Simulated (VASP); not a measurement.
# CdIn (Cmcm) in VASP: notebook, part 2 of 2

VASP 6.6.1.

## 4. Relaxation of cell and atoms, PBE

This run uses another cell than the first one, of 25.44 Å³/atom.

The input, INCAR:

```
SYSTEM = CdIn
  PREC = Accurate
  ENCUT = 600
  EDIFF = 1E-6
  ISMEAR = 0
  SIGMA = 0.1
  LREAL = .FALSE.
  LASPH = .TRUE.
  NELM = 100
  ALGO = Normal
  ISIF = 3
  LWAVE = .FALSE.
  LCHARG = .FALSE.
  GGA = PE
  IBRION = 2
  NSW = 90
  EDIFFG = -0.04
```

The input, KPOINTS:

```
regular mesh
0
G
  4 4 4
  0 0 0
```

The input, POSCAR:

```
CdIn
1.0
    2.0898615963     -5.7838985355      0.0000000000
    2.0898615963      5.7838985355      0.0000000000
    0.0000000000      0.0000000000      4.2089449796
Cd In
2 2
Direct
    0.8800000000      0.1200000000      0.2500000000
    0.1200000000      0.8800000000      0.7500000000
    0.6510000000      0.3490000000      0.2500000000
    0.3490000000      0.6510000000      0.7500000000
```

Potentials or basis: VASP PAW PBE potentials, release 64 (Cd, In_d).

Started as:

```console
> cat potpaw_PBE.64/Cd/POTCAR potpaw_PBE.64/In_d/POTCAR > POTCAR
> mpirun -np 1 vasp_std > vasp.out
```

OUTCAR:

```text
SYSTEM = CdIn
   PREC = Accurate
   ENCUT = 600
   EDIFF = 1E-6
   ISMEAR = 0
   LREAL = .FALSE.
   LASPH = .TRUE.
   NELM = 100
   ISIF = 3
   GGA = PE
   IBRION = 2
   NSW = 90
   EDIFFG = -0.04

 ion  position               nearest neighbor table
   1  0.880  0.120  0.250-   3 2.65   4 2.99   4 2.99   4 2.99   4 2.99   2 3.48   2 3.48   3 3.77
                             3 3.77
   2  0.120  0.880  0.750-   4 2.65   3 2.99   3 2.99   3 2.99   3 2.99   1 3.48   1 3.48   4 3.77
                             4 3.77
   3  0.651  0.349  0.250-   1 2.65   2 2.99   2 2.99   2 2.99   2 2.99   4 3.75   4 3.75   4 3.75
                             4 3.75   1 3.77   1 3.77
   4  0.349  0.651  0.750-   2 2.65   1 2.99   1 2.99   1 2.99   1 2.99   3 3.75   3 3.75   3 3.75
                             3 3.75   2 3.77   2 3.77

  LATTYP: Found a base centered orthorhombic cell.
 ALAT       =     4.1797231926
 B/A-ratio  =     2.7675988428
 C/A-ratio  =     1.0069913211

  Lattice vectors:

 A1 = (   2.0898615963,  -5.7838985355,   0.0000000000)
 A2 = (   2.0898615963,   5.7838985355,   0.0000000000)
 A3 = (   0.0000000000,   0.0000000000,   4.2089449796)

Analysis of symmetry for initial positions (statically):
=====================================================================
 Subroutine PRICEL returns:
 Original cell was already a primitive cell.

 Routine SETGRP: Setting up the symmetry group for a
 base centered orthorhombic supercell.

 Subroutine GETGRP returns: Found  8 space group operations
 (whereof  4 operations were pure point group operations)
 out of a pool of  8 trial point group operations.

The static configuration has the point symmetry C_2h.
 The point group associated with its full space group is D_2h.

Analysis of symmetry for dynamics (positions and initial velocities):
=====================================================================
 Subroutine PRICEL returns:
 Original cell was already a primitive cell.

 Routine SETGRP: Setting up the symmetry group for a
 base centered orthorhombic supercell.

 Subroutine GETGRP returns: Found  8 space group operations
[... 143 lines left out ...]

--------------------------------------- Ionic step        1  -------------------------------------------

 number of electron      50.0000008 magnetization

 Free energy of the ion-electron system (eV)
  ---------------------------------------------------
  ext. energy  EPLUGINS =         0.00000000
  ---------------------------------------------------
  free energy    TOTEN  =        -5.76124730 eV

  energy without entropy =       -5.75230014  energy(sigma->0) =       -5.75677372

------------------------ aborting loop because EDIFF is reached ----------------------------------------

  FORCE on cell =-STRESS in cart. coord.  units (eV):
  Direction    XX          YY          ZZ          XY          YZ          ZX
  --------------------------------------------------------------------------------------
  -------------------------------------------------------------------------------------
  Total        1.7274970      5.4494121      1.9926086      0.0000000      0.0000000      0.0000000
  in kB       27.2010993     85.8062258     31.3755349      0.0000000      0.0000000      0.0000000
  external PRESSURE =      48.1276200 kB  Pullay stress =       0.0000000 kB
[... 95 lines left out ...]
  FREE ENERGIE OF THE ION-ELECTRON SYSTEM (eV)
  ---------------------------------------------------
  free  energy   TOTEN  =        -6.2121007511 eV

  energy  without entropy=       -6.1986495653  energy(sigma->0) =       -6.20537516

 E-fermi :   4.0320     XC(G=0):  -9.9542

 val. band max:        4.0116113575   @ k =   0.0000   0.0000   0.0000
 cond. band min:       4.0334210281   @ k =   0.2500   0.0000   0.5000
 fundamental gap:      0.0218096706
 Fermi energy:         4.0320010902

 k-point     1 :       0.0000    0.0000    0.0000
  band No.  band energies     occupation
      1     -10.2964      2.00000
      2     -10.2833      2.00000
      3     -10.2728      2.00000
      4     -10.2666      2.00000
      5     -10.2625      2.00000
      6     -10.2618      2.00000
[... 682 lines left out ...]
     29       8.9692      0.00000
     30       8.9692      0.00000

[... ionic steps 4 to 23 ...]

--------------------------------------- Ionic step       24  -------------------------------------------

 number of electron      49.9999984 magnetization

------------------------ aborting loop because EDIFF is reached ----------------------------------------
[... 71 lines left out ...]
--------------------------------------- Ionic step       26  -------------------------------------------

 number of electron      49.9999991 magnetization

 Free energy of the ion-electron system (eV)
  ---------------------------------------------------
  ext. energy  EPLUGINS =         0.00000000
  ---------------------------------------------------
  free energy    TOTEN  =        -6.46724825 eV

  energy without entropy =       -6.45623876  energy(sigma->0) =       -6.46174350

 E-fermi :   4.1981     XC(G=0): -10.0528

 val. band max:        4.1878877068   @ k =   0.5000   0.0000   0.2500
 cond. band min:       4.1985526622   @ k =   0.5000   0.5000   0.0000
 fundamental gap:      0.0106649554
 Fermi energy:         4.1981082405

 k-point     1 :       0.0000    0.0000    0.0000
  band No.  band energies     occupation
      1     -10.1267      2.00000
      2     -10.1133      2.00000
      3     -10.1020      2.00000
      4     -10.0969      2.00000
      5     -10.0705      2.00000
      6     -10.0682      2.00000
[... 713 lines left out ...]
  FREE ENERGIE OF THE ION-ELECTRON SYSTEM (eV)
  ---------------------------------------------------
  free  energy   TOTEN  =        -6.4672482480 eV

  energy  without entropy=       -6.4562387551  energy(sigma->0) =       -6.46174350

 reached required accuracy - stopping structural energy minimisation
```

OSZICAR:

```text
N       E                     dE             d eps       ncg     rms          rms(c)
DAV:   1     0.518738365759E+03    0.51874E+03   -0.26973E+04  1260   0.229E+03
DAV:   2     0.369897520964E+02   -0.48175E+03   -0.46452E+03  1278   0.543E+02
DAV:   3    -0.480301920289E+01   -0.41793E+02   -0.41216E+02  1422   0.180E+02
DAV:   4    -0.598505855604E+01   -0.11820E+01   -0.11810E+01  1402   0.303E+01
[... 246 lines left out ...]
DAV:   3    -0.646753552565E+01    0.11726E-02   -0.25738E-03  1834   0.521E-01    0.136E-01
DAV:   4    -0.646726236780E+01    0.27316E-03   -0.36973E-04  1726   0.212E-01    0.401E-02
DAV:   5    -0.646724905441E+01    0.13313E-04   -0.75688E-05  1722   0.768E-02    0.225E-02
DAV:   6    -0.646724802281E+01    0.10316E-05   -0.73271E-06  1368   0.280E-02    0.575E-03
DAV:   7    -0.646724824804E+01   -0.22523E-06   -0.11511E-06   630   0.126E-02
  26 F= -.64672482E+01 E0= -.64617435E+01  d E =-.257856E-02
```

CONTCAR:

```text
CdIn
   1.00000000000000
     2.1111996276167262   -5.7430310353225247   -0.0000000000000000
     2.1111996276167262    5.7430310353225247    0.0000000000000000
     0.0000000000000000   -0.0000000000000000    4.3763601502290603
  Cd              In
     2     2
Direct
     0.9133907655189548    0.0866092344810455    0.2500000000000000
     0.0866092344810455    0.9133907655189548    0.7500000000000000
     0.6508232621165806    0.3491767378834192    0.2500000000000000
     0.3491767378834192    0.6508232621165806    0.7500000000000000

  0.00000000E+00  0.00000000E+00  0.00000000E+00
  0.00000000E+00  0.00000000E+00  0.00000000E+00
  0.00000000E+00  0.00000000E+00  0.00000000E+00
  0.00000000E+00  0.00000000E+00  0.00000000E+00
```

It took 17 min on 1 thread of AMD EPYC 9R45 (Zen 5), shared host; peak memory 0.3 GiB.

Results:

- Free energy: -6.4672 eV
- Relaxed volume: 26.53 Å³/atom
- Relaxed cell: a = 6.119 Å, b = 6.119 Å, c = 4.376 Å, α = 90.00°, β = 90.00°, γ = 139.63°
- Space group after relaxing (to 0.1 Å): Cmcm (No. 63)
- Energy gained by relaxing: 176.5 meV/atom
- Ionic steps: 26
- Pressure after relaxing: 0.0 GPa
- Largest force after relaxing: 0.021 eV/Å
- Band gap on the k mesh: zero (bands 25 and 26 overlap by 4.81 eV)

Forces on the atoms (eV/Å):
```
Cd   0.000  0.003  0.000
Cd   0.000 -0.003  0.000
In   0.000 -0.021  0.000
In   0.000  0.021  0.000
```

Stress tensor (GPa, compression positive):
```
-0.13  0.00  0.00
 0.00  0.06  0.00
 0.00  0.00 -0.05
```

Step by step:
| step | energy change (eV) | largest force (eV/Å) | pressure (GPa) | volume (Å³) |
| --- | --- | --- | --- | --- |
| 1 | 0.0000 | 1.9227 | 4.81 | 101.75 |
| 2 | -0.4488 | 0.5237 | -0.98 | 113.36 |
| 3 | -0.4509 | 0.4454 | -1.28 | 114.63 |
| 4 | -0.4509 | 0.4665 | -1.20 | 114.27 |
| 5 | -0.5079 | 0.4417 | -0.77 | 111.47 |
| 6 | -0.5808 | 0.2385 | 1.34 | 103.30 |
| 7 | -0.6221 | 0.1334 | 0.85 | 103.73 |
| 8 | -0.6365 | 0.1685 | 0.71 | 104.00 |
| 9 | -0.6243 | 0.2150 | 0.74 | 104.49 |
| 10 | -0.6382 | 0.1879 | 0.69 | 104.17 |
| 11 | -0.6581 | 0.1503 | -0.01 | 105.94 |
| 12 | -0.6658 | 0.1250 | -0.56 | 107.85 |
| 13 | -0.6663 | 0.1202 | -0.67 | 108.28 |
| 14 | -0.6786 | 0.0930 | -0.31 | 106.91 |
| 15 | -0.6811 | 0.0992 | -0.13 | 106.26 |
| 16 | -0.6811 | 0.1274 | 0.22 | 104.95 |
| 17 | -0.6816 | 0.1149 | 0.04 | 105.56 |
| 18 | -0.6852 | 0.0904 | 0.05 | 105.40 |
| 19 | -0.6889 | 0.1291 | 0.14 | 104.99 |
| 20 | -0.6909 | 0.1258 | 0.14 | 105.03 |
| 21 | -0.6962 | 0.1182 | 0.09 | 105.17 |
| 22 | -0.7026 | 0.1011 | 0.07 | 105.44 |
| 23 | -0.6950 | 0.2166 | 0.33 | 105.96 |
| 24 | -0.7034 | 0.0942 | 0.10 | 105.55 |
| 25 | -0.7053 | 0.0584 | 0.02 | 105.83 |
| 26 | -0.7060 | 0.0207 | -0.04 | 106.12 |

Final structure:
```cif
data_structure
_symmetry_space_group_name_H-M 'P 1'
_symmetry_Int_Tables_number 1
_cell_length_a 6.1188
_cell_length_b 6.1188
_cell_length_c 4.3764
_cell_angle_alpha 90.000
_cell_angle_beta 90.000
_cell_angle_gamma 139.632
_cell_volume 106.12
loop_
_atom_site_label
_atom_site_type_symbol
_atom_site_fract_x
_atom_site_fract_y
_atom_site_fract_z
_atom_site_occupancy
Cd1 Cd 0.91339 0.08661 0.25000 1
Cd2 Cd 0.08661 0.91339 0.75000 1
In1 In 0.65082 0.34918 0.25000 1
In2 In 0.34918 0.65082 0.75000 1
```

Caveat: the k points lie up to 0.40 Å⁻¹ apart in the final cell, too coarse for converged energies and pressures of a metal; spin-orbit coupling is left out, which moves the levels of the heavy elements.

## 5. Single point, PBE

This run uses another cell than the first one, of 25.44 Å³/atom.

The input, INCAR:

```
ALGO = Normal
EDIFF = 1E-6
ENCUT = 520
GGA = PE
ISIF = 2
ISMEAR = 0
LASPH = True
LCHARG = False
LREAL = False
LWAVE = False
NBANDS = 33
NELM = 100
PREC = Accurate
SIGMA = 0.1
```

The input, KPOINTS:

```
k-points
0
Gamma
  4 4 4
```

POSCAR is that of step 4.

Started as:

```console
> cat potpaw_PBE.64/Cd/POTCAR potpaw_PBE.64/In_d/POTCAR > POTCAR
> mpirun -np 1 vasp_std > vasp.out
```

Run time: 37 s. Hardware: 1 thread of AMD EPYC 9R45 (Zen 5), shared host; peak memory 0.25 GiB.

Results (log left out):

- Free energy: -5.7618 eV
- Pressure: 4.9 GPa
- Largest force: 1.923 eV/Å
- Band gap on the k mesh: zero (bands 25 and 26 overlap by 4.85 eV)

Forces in eV/Å, atoms in the order of the input:
```
Cd   0.000 -1.923  0.000
Cd   0.000  1.923  0.000
In   0.000  1.583  0.000
In   0.000 -1.583  0.000
```

Stress tensor (GPa, compression positive):
```
2.76 0.00 0.00
0.00 8.62 0.00
0.00 0.00 3.18
```

Levels at points of the mesh, in eV from the Fermi level:
```
           k point  band 23  band 24  band 25  band 26  band 27  band 28
(0.00, 0.00, 0.00)    -2.68     0.10     0.43     1.14     2.17     3.24
(0.50, 0.00, 0.00)    -3.42    -2.96     1.43     2.37     3.38     3.38
(0.50, 0.50, 0.00)     0.21     0.32     1.04     2.07     2.34     3.49
(0.00, 0.00, 0.50)    -1.79    -1.79    -0.13    -0.13     3.93     3.93
(0.50, 0.00, 0.50)    -2.84    -2.84    -0.75    -0.75    -0.54    -0.54
(0.50, 0.50, 0.50)    -4.14    -4.14     3.15     3.15     4.14     4.14
```

Caveat: the k points lie up to 0.40 Å⁻¹ apart, too coarse for converged energies and pressures of a metal; spin-orbit coupling is left out, which moves the levels of the heavy elements; forces of over 1 eV/Å act on the atoms, so gaps and moduli don't describe the material at rest.

## 6. Summary

```csv
task,cell,k mesh,cutoff (eV),gap on the mesh (eV),pressure (GPa),largest force (eV/Å)
single point,"a = 6.239, b = 6.239, c = 4.779 Å, angles 90.0, 90.0, 146.0°, 4 atoms, atomic positions A",12 × 12 × 10,520,none,0.1,0.01
single point,"a = 6.104, b = 6.104, c = 4.378 Å, angles 90.0, 90.0, 139.8°, 4 atoms, atomic positions B",4 × 4 × 4,520,none,0.2,0.02
relaxation of cell and atoms,"relaxed from a = 6.150, b = 6.150, c = 4.209 Å, angles 90.0, 90.0, 140.3°, 4 atoms, atomic positions C",4 × 4 × 4,600,none,0.0,0.02
single point,"a = 6.150, b = 6.150, c = 4.209 Å, angles 90.0, 90.0, 140.3°, 4 atoms, atomic positions C",4 × 4 × 4,520,none,4.9,1.92
```

Alike in all rows: level PBE; potentials or basis VASP PAW PBE potentials, release 64 (Cd, In_d); no spin polarisation; smearing gaussian 0.1 eV.

Caveats: some runs use coarse meshes; spin-orbit coupling is left out, which moves the levels of the heavy elements; forces of over 1 eV/Å act on the atoms, so gaps and moduli don't describe the material at rest (at least some runs).

Absolute energies hang on the potentials; compare differences alone.
